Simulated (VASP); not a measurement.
VASP runs on Re in a hypothetical double-hcp structure (space group P6_3/mmc, four atoms per cell; rhenium's ground state is plain hcp, with the same space group) share one base input (PBE GGA, plane waves, VASP's PBE PAW potentials (set 64)) and change the settings named in each case.

File POSCAR:
```
Re
8.9451070
  0.3094793612   0.0000000000   0.0000000000
 -0.1547396806   0.2680170288   0.0000000000
  0.0000000000   0.0000000000   1.0000000000
Re
4
Cartesian
  0.0000000000   0.0000000000   0.0000000000
  0.0000000000   0.0000000000   0.5000000000
 -0.0000001547   0.1786781085   0.2500000000
  0.1547398353   0.0893389202   0.7500000000
```

### KPOINTS
```
Automatic
0
Gamma
  11 11 3
0 0 0
```

INCAR:
```
SYSTEM = Re
PREC = Accurate
ENCUT = 300
EDIFF = 1E-6
NELM = 100
ALGO = Normal
LREAL = .FALSE.
LASPH = .TRUE.
ISMEAR = -1
SIGMA = 0.05
GGA = PE
LMAXMIX = 6
LWAVE = .FALSE.
LCHARG = .FALSE.
ISIF = 2
```

POTCAR, in this order: Re (PBE.64 set). Program: vasp_std.

| change | E(σ→0) (eV/atom) | pressure (GPa) | −TS (eV) |
|---|---|---|---|
| base run | -12.4060 | 0.14 | -0.0244 |
| GGA = PS | -13.3465 | … | -0.0244 |
| GGA_COMPAT = .FALSE., LNONCOLLINEAR = .TRUE., LSORBIT = .TRUE., MAGMOM = 0.0 0.0 0.0 0.0 0.0 0.0 0.0 0.0 0.0 0.0 0.0 0.0, program vasp_ncl | -12.7289 | … | -0.0274 |
| KPOINTS 8×8×2 Γ-centred mesh | -12.4067 | 0.19 | -0.0156 |

### Question
Fill in the missing entries.

### Answer

- GGA_COMPAT = .FALSE., LNONCOLLINEAR = .TRUE., LSORBIT = .TRUE., MAGMOM = 0.0 0.0 0.0 0.0 0.0 0.0 0.0 0.0 0.0 0.0 0.0 0.0, program vasp_ncl, pressure (GPa): 0.84
- GGA = PS, pressure (GPa): -9.44

Energies of different potentials or functionals have different zeros.  Unless said otherwise, spin-orbit coupling is left out, though it shifts the bands of the heavy elements here. At 300 eV the pressure can carry a Pulay error. −TS moves more with the k-mesh than with spin-orbit coupling here, so its small shift between those runs isn't converged.

Left out are runs that ran out of time, are held back, or changed the cell or the kind of run, fixed moments of cells without a moment, rows past the twelfth, gaps on odd meshes, pressures of charged cells and columns that move by less than the noise.

The structure comes from a computed database's Re entry; how it stands against other phases isn't given here. The cell was not relaxed at this level, its lattice was scaled by up to 2.5 %. VASP warned that the highest band is occupied, so more bands are needed.
